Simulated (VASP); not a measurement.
All values below come from PBE GGA, VASP's PBE PAW potentials (set 64) (plane waves; VASP).

VASP input:

**KPOINTS**
```
K-points
0
gamma
4 4 4
```

**INCAR**
```
# general
SYSTEM   =  Si
PREC     =  Normal
ENCUT    =  350
LREAL    =  .False.
LASPH    =  .True.
NBANDS   =  649

# electronic loop
EDIFF    =  1E-8
NELM     =  1
ALGO     =  Exact

# smearing
ISMEAR   =  0
SIGMA    =  0.01

# functional
GGA      =  PE

# output
LWAVE    =  .True.
LCHARG   =  .False.

# other
LOPTICS  =  .True.
```

File POSCAR:
```
Si
3.9400890
  0.0000000000   0.7071068699   0.7071068699
  0.7071068699   0.0000000000   0.7071068699
  0.7071068699   0.7071068699   0.0000000000
Si
2
direct
  0.0000000000   0.0000000000   0.0000000000
  0.2500000000   0.2500000000   0.2500000000
```

POTCAR, in this order: Si_GW (PBE.64 set). Program: vasp_std. Read from the step before: WAVECAR.

The resulting files:

### OSZICAR
```
       N       E                     dE             d eps       ncg     rms          rms(c)
DIA:   1    -0.106331661037E+02   -0.10633E+02    0.00000E+00     0   0.000E+00
   1 F= -.10633166E+02 E0= -.10633166E+02  d E =0.000000E+00
 imaginary and real dielectric function
```

**OUTCAR**
```


 plasma frequency squared (from intraband transitions) (eV^2)
  --------------------------------------------------------------------------------------
       0.000       0.000       0.000
       0.000       0.000       0.000
       0.000       0.000       0.000

 plasma frequency squared (from interband transitions, int dw w eps(2)(w)) (eV^2)
  --------------------------------------------------------------------------------------
     332.408       0.000       0.000      -0.000      -0.000      -0.000
       0.000       0.000     332.408       0.000       0.000      -0.000
      -0.000       0.000       0.000       0.000     332.408       0.000
```
(Selected blocks of OUTCAR.)

OUTCAR:
```
 val. band max:        4.7782075437   @ k =   0.0000   0.0000   0.0000

 cond. band min:       5.6156266783   @ k =   0.5000   0.5000   0.0000



 k-point     1 :       0.0000    0.0000    0.0000
  band No.  band energies     occupation
      1      -6.6774      2.00000
      2       4.7782      2.00000
      3       4.7782      2.00000
      4       4.7782      2.00000
      5       7.2771      0.00000
      6       7.2898      0.00000
      7       7.2898      0.00000
      8       7.2898      0.00000
      9      12.4403      0.00000
     10      12.4431      0.00000
     11      12.4431      0.00000
     12      15.7543      0.00000
     13      15.7543      0.00000
     14      15.7543      0.00000
     15      19.7185      0.00000
     16      26.9514      0.00000
     17      26.9515      0.00000
     18      26.9515      0.00000
     19      27.9486      0.00000
     20      27.9486      0.00000
     21      29.0189      0.00000
     22      29.0189      0.00000
     23      29.0189      0.00000
     24      32.9181      0.00000
     25      32.9181      0.00000
     26      32.9181      0.00000
     27      38.0252      0.00000
     28      38.0252      0.00000
     29      38.0252      0.00000
     30      41.1565      0.00000
     31      41.6121      0.00000
     32      41.6121      0.00000
     33      43.5684      0.00000
     34      43.5684      0.00000
     35      44.8624      0.00000
     36      44.8624      0.00000
     37      44.8624      0.00000
     38      46.8407      0.00000
     39      46.8407      0.00000
     40      46.8407      0.00000
     41      47.2532      0.00000
     42      47.9041      0.00000
     43      47.9041      0.00000
     44      47.9041      0.00000
     45      47.9067      0.00000
     46      47.9067      0.00000
     47      47.9067      0.00000
     48      49.2729      0.00000
     49      49.2729      0.00000
     50      49.2729      0.00000
     51      52.9491      0.00000
     52      54.0120      0.00000
...
```

This step reads the orbitals of the step before and diagonalises the Hamiltonian once, to get many empty bands.

The compound is Si in the diamond structure. This cell is one point of a volume scan, at 1.08 of the reference volume. The k-mesh is coarse (spacing up to 0.49 per Å, 2π included), so the numbers may not be converged in it. The interband plasma frequency squared lies well above what the sum rule gives for the eight valence electrons of this cell, so it should not be read as the physical plasma frequency of Si.
